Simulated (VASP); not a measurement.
## Lattice of Cs3MgF6 across functionals and dispersion corrections

Wanted: equilibrium cells of Cs3MgF6 at many levels, with their cost. The levels: PBE, LDA, PBEsol, r2SCAN, PBE + D3(BJ), optPBE-vdW, TPSS + D4 and rev-vdW-DF2. The cell is invented: it takes the structure of a Materials Project entry for Cs2NaMgF6 (space group 225 there), with some of its atoms replaced by other elements, volume scaled by an estimate. It may not be a known or stable phase. LASPH is on for some levels and off for others; the table marks which.

Calculated with VASP 6.6.1; PBE; plane waves and PAW (Cs_sv, Mg, F), in the first sound run; inputs show where later runs differ.

Report form: the programs' logs are mostly left out.

## Step 1: Set-up

Before any relaxation, the start is as follows. It takes space group Fm-3m (No. 225, cubic). Conventional cell: a = 9.299 Å, b = 9.299 Å, c = 9.299 Å, α = 90.00°, β = 90.00°, γ = 90.00°. Cs has 6 F at 2.52 Å nearest. Nearest to Cs lie 12 F at 3.29 Å. Nearest to Mg lie 6 F at 2.13 Å. F has 1 Mg at 2.13 Å and 1 Cs at 2.52 Å nearest. It derives from Cs2NaMgF6. it takes the structure of a Materials Project entry for Cs2NaMgF6 (space group 225 there), with some of its atoms replaced by other elements, volume scaled by an estimate. Farther neighbours and most contacts between anions are not listed.

## Step 2: Rough relaxation of the start cell

The start is only an estimate, so a cheap relaxation brings it near a minimum before any careful run. PBE, the usual starting point, adds the gradient of the density.

INCAR

```
SYSTEM = Cs3MgF6
PREC = Normal
ENCUT = 520
EDIFF = 1E-05
NELM = 60
ISMEAR = -1
SIGMA = 0.05
LREAL = .FALSE.
ALGO = Fast
GGA = PE
NBANDS = 45
LORBIT = 11
LWAVE = .FALSE.
LCHARG = .FALSE.
KPAR = 2
NCORE = 2
IBRION = 2
NSW = 40
ISIF = 3
EDIFFG = -0.04
```

POSCAR

```
Cs3MgF6
1.0
    0.0000000000      4.6494900000      4.6494900000
    4.6494900000      0.0000000000      4.6494900000
    4.6494900000      4.6494900000      0.0000000000
Cs Mg F
3 1 6
Direct
    0.0000000000      0.0000000000      0.0000000000
    0.2500000000      0.2500000000      0.2500000000
    0.7500000000      0.7500000000      0.7500000000
    0.5000000000      0.5000000000      0.5000000000
    0.2710660000      0.7289340000      0.7289340000
    0.2710660000      0.7289340000      0.2710660000
    0.7289340000      0.2710660000      0.7289340000
    0.7289340000      0.7289340000      0.2710660000
    0.2710660000      0.2710660000      0.7289340000
    0.7289340000      0.2710660000      0.2710660000
```

KPOINTS

```
Automatic mesh
0
Gamma
3 3 3
0 0 0
```

PAW data sets: Cs_sv, Mg and F (PBE family, release 64).

The run is started by

```bash
> mpirun -np 4 vasp_std
```

It took 55 s on 4 MPI ranks of Intel Xeon Platinum 8488C (Sapphire Rapids), shared host; peak memory 0.75 GiB.

This run has no spin polarisation. Its electron count is odd, so without a moment it is a metal by construction. The k-mesh is coarse for a metal. This relaxation is a rough one on cheap settings, only to bring the start near its minimum. After so large a change of volume the plane waves of the start cell no longer fit, so the final stress carries a basis-set error. The run keeps the 48 symmetry operations of its start, so it cannot find a distortion of lower symmetry.

Relaxation path:

```
step  energy less that of the first step (eV)  largest force (eV/Å)  pressure (GPa)  volume (Å³)
   1                                   0.0000                1.5112            1.70       201.02
   2                                  -0.5610                0.8658            0.78       207.28
   3                                  -0.8300                0.5068            0.78       222.46
   4                                  -0.8924                0.0308            0.50       217.60
   5                                  -0.8926                0.0529            0.60       217.94
   6                                  -0.8991                0.0290            0.01       221.50
```

| conventional cell, symmetrised | before | after | change |
| --- | --- | --- | --- |
| a (Å) | 9.299 | 9.605 | +3.3 % |
| b (Å) | 9.299 | 9.605 | +3.3 % |
| c (Å) | 9.299 | 9.605 | +3.3 % |
| volume (Å³/atom) | 20.10 | 22.15 | +10.2 % |

The atoms that moved most (Å, as changes of fractional coordinates times the final cell):

```csv
atom,dx,dy,dz,length
F6,0.000,0.198,0.000,0.198
F9,0.000,0.000,0.198,0.198
F10,0.198,0.000,0.000,0.198
F8,0.000,0.000,-0.198,0.198
F5,-0.198,0.000,0.000,0.198
F7,0.000,-0.198,0.000,0.198
```

The relaxed structure:

```
Cs Mg F
1.0
     0.00000    4.80227    4.80227
     4.80227    0.00000    4.80227
     4.80227    4.80227    0.00000
Cs Mg F
3 1 6
Direct
  0.00000 0.00000 0.00000
  0.25000 0.25000 0.25000
  0.75000 0.75000 0.75000
  0.50000 0.50000 0.50000
  0.29167 0.70833 0.70833
  0.29167 0.70833 0.29167
  0.70833 0.29167 0.70833
  0.70833 0.70833 0.29167
  0.29167 0.29167 0.70833
  0.70833 0.29167 0.29167
```

Numbers from this step:

```
electrons                       : 71
bands                           : 45
irreducible k-points            : 4
symmetry operations             : 48
free energy (TOTEN)             : -41.63 eV
energy at zero smearing         : -41.56 eV
Fermi energy                    : -2.284 eV
pressure                        : 0.009640 GPa
metallic                        : yes
SCF cycles over all ionic steps : 55
```

It ends with a largest force of 0.029 eV/Å and a pressure of 0.01 GPa.

## Step 3: Second relaxation

A relaxation keeps the plane waves of the cell it began with, so it is repeated from the new cell, on a basis made for it.

INCAR is that of step 2.

POSCAR

```
Cs3MgF6
1.0
    0.0000000000      4.8022714615      4.8022714615
    4.8022714615      0.0000000000      4.8022714615
    4.8022714615      4.8022714615      0.0000000000
Cs Mg F
3 1 6
Direct
    0.0000000000      0.0000000000      0.0000000000
    0.2500000000      0.2500000000      0.2500000000
    0.7500000000      0.7500000000      0.7500000000
    0.5000000000      0.5000000000      0.5000000000
    0.2916728892      0.7083271108      0.7083271108
    0.2916728892      0.7083271108      0.2916728892
    0.7083271108      0.2916728892      0.7083271108
    0.7083271108      0.7083271108      0.2916728892
    0.2916728892      0.2916728892      0.7083271108
    0.7083271108      0.2916728892      0.2916728892
```

KPOINTS is that of step 2.

The run is started by

```bash
> mpirun -np 4 vasp_std
```

Elapsed: 21 s, on 4 MPI ranks; peak memory 0.74 GiB.

Relaxation path:

```csv
step,energy less that of the first step (eV),largest force (eV/Å),pressure (GPa),volume (Å³)
1,0.0000,0.0281,0.30,221.50
2,-0.0019,0.0384,0.10,222.82
```

```csv
"conventional cell, symmetrised",before,after,change
a (Å),9.605,9.624,+0.2 %
b (Å),9.605,9.624,+0.2 %
c (Å),9.605,9.624,+0.2 %
volume (Å³/atom),22.15,22.28,+0.6 %
```

The relaxed structure:

```cif
data_structure
_symmetry_space_group_name_H-M 'P 1'
_symmetry_Int_Tables_number 1
_cell_length_a 6.8049
_cell_length_b 6.8049
_cell_length_c 6.8049
_cell_angle_alpha 60.000
_cell_angle_beta 60.000
_cell_angle_gamma 60.000
_cell_volume 222.82
loop_
_atom_site_label
_atom_site_type_symbol
_atom_site_fract_x
_atom_site_fract_y
_atom_site_fract_z
_atom_site_occupancy
Cs1 Cs 0.00000 0.00000 0.00000 1
Cs2 Cs 0.25000 0.25000 0.25000 1
Cs3 Cs 0.75000 0.75000 0.75000 1
Mg4 Mg 0.50000 0.50000 0.50000 1
F5 F 0.29181 0.70819 0.70819 1
F6 F 0.29181 0.70819 0.29181 1
F7 F 0.70819 0.29181 0.70819 1
F8 F 0.70819 0.70819 0.29181 1
F9 F 0.29181 0.29181 0.70819 1
F10 F 0.70819 0.29181 0.29181 1
```

This step gave:

```
free energy (TOTEN)             : -41.68 eV
energy at zero smearing         : -41.61 eV
Fermi energy                    : -2.305 eV
pressure                        : 0.1023 GPa
SCF cycles over all ionic steps : 20
```

It ends with a largest force of 0.038 eV/Å and a pressure of 0.10 GPa.

## Step 4: Relaxation with PBE

Properties are meant for the cell that this level of theory prefers, so cell and atoms are relaxed first (ISIF = 3) until forces and stress are small; EDIFFG sets the threshold.

INCAR

```
SYSTEM = Cs3MgF6
PREC = Accurate
ENCUT = 560
EDIFF = 1E-06
NELM = 100
ISMEAR = -1
SIGMA = 0.05
LREAL = .FALSE.
ALGO = Normal
GGA = PE
NBANDS = 45
LORBIT = 11
LWAVE = .FALSE.
LCHARG = .FALSE.
KPAR = 4
IBRION = 2
NSW = 60
ISIF = 3
EDIFFG = -0.01
```

POSCAR

```
Cs3MgF6
1.0
    0.0000000000      4.8117987871      4.8117987871
    4.8117987871      0.0000000000      4.8117987871
    4.8117987871      4.8117987871      0.0000000000
Cs Mg F
3 1 6
Direct
    0.0000000000      0.0000000000      0.0000000000
    0.2500000000      0.2500000000      0.2500000000
    0.7500000000      0.7500000000      0.7500000000
    0.5000000000      0.5000000000      0.5000000000
    0.2918141165      0.7081858835      0.7081858835
    0.2918141165      0.7081858835      0.2918141165
    0.7081858835      0.2918141165      0.7081858835
    0.7081858835      0.7081858835      0.2918141165
    0.2918141165      0.2918141165      0.7081858835
    0.7081858835      0.2918141165      0.2918141165
```

KPOINTS

```
Automatic mesh
0
Gamma
4 4 4
0 0 0
```

The run is started by

```bash
> mpirun -np 4 vasp_std
```

Run time: 3.2 min. Hardware: 4 MPI ranks; peak memory 1.9 GiB.

Step by step:

```csv
step,energy less that of the first step (eV),largest force (eV/Å),pressure (GPa),volume (Å³)
1,0.0000,0.0401,0.15,222.82
2,-0.0009,0.0328,0.10,223.49
3,-0.0020,0.0184,0.00,224.84
4,-0.0020,0.0136,-0.04,225.30
5,-0.0021,0.0014,0.00,225.13
```

```csv
"conventional cell, symmetrised",before,after,change
a (Å),9.624,9.657,+0.3 %
b (Å),9.624,9.657,+0.3 %
c (Å),9.624,9.657,+0.3 %
volume (Å³/atom),22.28,22.51,+1.0 %
```

The relaxed structure:

```cif
data_structure
_symmetry_space_group_name_H-M 'P 1'
_symmetry_Int_Tables_number 1
_cell_length_a 6.8283
_cell_length_b 6.8283
_cell_length_c 6.8283
_cell_angle_alpha 60.000
_cell_angle_beta 60.000
_cell_angle_gamma 60.000
_cell_volume 225.13
loop_
_atom_site_label
_atom_site_type_symbol
_atom_site_fract_x
_atom_site_fract_y
_atom_site_fract_z
_atom_site_occupancy
Cs1 Cs 0.00000 0.00000 0.00000 1
Cs2 Cs 0.25000 0.25000 0.25000 1
Cs3 Cs 0.75000 0.75000 0.75000 1
Mg4 Mg 0.50000 0.50000 0.50000 1
F5 F 0.29270 0.70730 0.70730 1
F6 F 0.29270 0.70730 0.29270 1
F7 F 0.70730 0.29270 0.70730 1
F8 F 0.70730 0.70730 0.29270 1
F9 F 0.29270 0.29270 0.70730 1
F10 F 0.70730 0.29270 0.29270 1
```

Numbers from this step:

| Item | Value |
| --- | --- |
| irreducible k-points | 8 |
| Fermi energy | -2.338 eV |
| pressure | 2.11e-4 GPa |
| SCF cycles over all ionic steps | 42 |

It ends with a largest force of 0.001 eV/Å and a pressure of 0.00 GPa. The conventional cell has a = 9.657 Å.

## Step 5: Relaxation with LDA

This step: LDA; plane waves and PAW (Cs_sv, Mg, F); invented cell (VASP 6.6.1).

LDA, the lowest rung, knows the local density alone.

INCAR: that of step 4 with these lines changed.

```diff
@@ -9,3 +9,3 @@
 ALGO = Normal
-GGA = PE
+GGA = CA
 NBANDS = 45
```

POSCAR is that of step 4.

KPOINTS is that of step 4.

The run is started by

```bash
> mpirun -np 4 vasp_std
```

It took 4.8 min on 4 MPI ranks; peak memory 1.5 GiB.

The PAW data sets were made with PBE, though LDA sets exist; this is a small mismatch.

The steps of the relaxation:

```
step  energy less that of the first step (eV)  largest force (eV/Å)  pressure (GPa)  volume (Å³)
   1                                   0.0000                0.1889           -4.07       222.82
   2                                  -0.3398                0.2636           -1.89       205.06
   3                                  -0.3901                0.5422           -0.42       196.91
   4                                  -0.4724                0.3462           -0.28       192.49
   5                                  -0.5169                0.0087            0.31       186.12
   6                                  -0.5173                0.0440            0.22       186.72
   7                                  -0.5173                0.0321            0.26       186.52
   8                                  -0.5180                0.0124           -0.07       187.73
   9                                  -0.5181                0.0022            0.00       187.45
```

| conventional cell, symmetrised | before | after | change |
| --- | --- | --- | --- |
| a (Å) | 9.624 | 9.085 | -5.6 % |
| b (Å) | 9.624 | 9.085 | -5.6 % |
| c (Å) | 9.624 | 9.085 | -5.6 % |
| volume (Å³/atom) | 22.28 | 18.74 | -15.9 % |

The atoms that moved most (Å, as changes of fractional coordinates times the final cell):

```csv
atom,dx,dy,dz,length
F6,0.000,-0.052,0.000,0.052
F9,0.000,0.000,-0.052,0.052
F10,-0.052,0.000,0.000,0.052
F8,0.000,0.000,0.052,0.052
F5,0.052,0.000,0.000,0.052
F7,0.000,0.052,0.000,0.052
```

The relaxed structure:

```xyz
10
Lattice="0.0000 4.5424 4.5424 4.5424 0.0000 4.5424 4.5424 4.5424 0.0000" Properties=species:S:1:pos:R:3 pbc="T T T"
Cs    0.0000    0.0000    0.0000
Cs    2.2712    2.2712    2.2712
Cs    6.8136    6.8136    6.8136
Mg    4.5424    4.5424    4.5424
F     6.4856    4.5424    4.5424
F     4.5424    2.5992    4.5424
F     4.5424    6.4856    4.5424
F     4.5424    4.5424    6.4856
F     4.5424    4.5424    2.5992
F     2.5992    4.5424    4.5424
```

Numbers from this step:

| Property | Result |
| --- | --- |
| free energy (TOTEN) | -46.34 eV |
| energy at zero smearing | -46.29 eV |
| Fermi energy | -1.769 eV |
| pressure | -0.002727 GPa |
| SCF cycles over all ionic steps | 77 |

It ends at 18.74 Å³/atom, -15.9 % from the start, with 0.00 GPa left. The conventional cell has a = 9.085 Å.

## Step 6: Relaxation with PBEsol

This step: PBEsol; plane waves and PAW (Cs_sv, Mg, F); invented cell (VASP 6.6.1).

PBEsol restores the gradient expansion of exchange and is tuned for the cells of solids.

INCAR: that of step 5 with these lines changed.

```diff
@@ -9,3 +9,3 @@
 ALGO = Normal
-GGA = CA
+GGA = PS
 NBANDS = 45
```

POSCAR is that of step 5.

KPOINTS is that of step 5.

The run is started by

```bash
> mpirun -np 4 vasp_std
```

Run time: 4 min. Hardware: 4 MPI ranks; peak memory 1.9 GiB; 16 min of CPU time.

The PAW data sets were made with PBE, which is usual practice but a small mismatch for other functionals.

Step by step:

```csv
step,energy less that of the first step (eV),largest force (eV/Å),pressure (GPa),volume (Å³)
1,0.0000,0.0793,-1.71,222.82
2,-0.0594,0.0963,-0.78,215.24
3,-0.0704,0.2134,-0.15,210.86
4,-0.0837,0.1455,-0.13,209.04
5,-0.0961,0.0343,-0.02,204.15
6,-0.0965,0.0055,-0.04,204.91
```

```
conventional cell, symmetrised  before  after  change
                         a (Å)   9.624  9.359  -2.8 %
                         b (Å)   9.624  9.359  -2.8 %
                         c (Å)   9.624  9.359  -2.8 %
              volume (Å³/atom)   22.28  20.49  -8.0 %
```

The atoms that moved most (Å, as changes of fractional coordinates times the final cell):

| atom | dx | dy | dz | length |
| --- | --- | --- | --- | --- |
| F6 | 0.000 | -0.030 | 0.000 | 0.030 |
| F9 | 0.000 | 0.000 | -0.030 | 0.030 |
| F10 | -0.030 | 0.000 | 0.000 | 0.030 |
| F8 | 0.000 | 0.000 | 0.030 | 0.030 |
| F5 | 0.030 | 0.000 | 0.000 | 0.030 |
| F7 | 0.000 | 0.030 | 0.000 | 0.030 |

The relaxed structure:

```cif
data_structure
_symmetry_space_group_name_H-M 'P 1'
_symmetry_Int_Tables_number 1
_cell_length_a 6.6175
_cell_length_b 6.6175
_cell_length_c 6.6175
_cell_angle_alpha 60.000
_cell_angle_beta 60.000
_cell_angle_gamma 60.000
_cell_volume 204.91
loop_
_atom_site_label
_atom_site_type_symbol
_atom_site_fract_x
_atom_site_fract_y
_atom_site_fract_z
_atom_site_occupancy
Cs1 Cs 0.00000 0.00000 0.00000 1
Cs2 Cs 0.25000 0.25000 0.25000 1
Cs3 Cs 0.75000 0.75000 0.75000 1
Mg4 Mg 0.50000 0.50000 0.50000 1
F5 F 0.28865 0.71135 0.71135 1
F6 F 0.28865 0.71135 0.28865 1
F7 F 0.71135 0.28865 0.71135 1
F8 F 0.71135 0.71135 0.28865 1
F9 F 0.28865 0.28865 0.71135 1
F10 F 0.71135 0.28865 0.28865 1
```

It ends at 20.49 Å³/atom, -8.0 % from the start, with -0.04 GPa left. The conventional cell has a = 9.359 Å.

## Step 7: Relaxation with r2SCAN

This step: r2SCAN; plane waves and PAW (Cs_sv, Mg, F); invented cell (VASP 6.6.1).

r2SCAN adds the kinetic-energy density, costs more than a GGA and is run with LASPH.

INCAR: that of step 6 with these lines changed.

```diff
@@ -9,3 +9,4 @@
 ALGO = Normal
-GGA = PS
+METAGGA = R2SCAN
+LASPH = .TRUE.
 NBANDS = 45
```

POSCAR is that of step 6.

KPOINTS is that of step 6.

The run is started by

```bash
> mpirun -np 4 vasp_std
```

Elapsed: 14 min, on 4 MPI ranks; peak memory 2.1 GiB; 56 min of CPU time.

(Part 1 of 2 ends here.)

[Lines on the potential files, build, host, timing and source positions are cut from VASP's logs without a mark.]

[Logs are printed without paths, hosts, clocks, repeated set-up lines and the standing remarks that a program may print on its own settings, such as how far it seeks lower states.]

[Hosts, paths, dates, database ids (printed as entryN), source tags and the programs' standing remarks are cut or masked in the printed files.]

[A measured line is paired with the nearest computed mode of its activity, which favours agreement.]

[In band tables of VASP the shares of atoms and orbitals are scaled to a sum of 1 inside the atoms' spheres.]
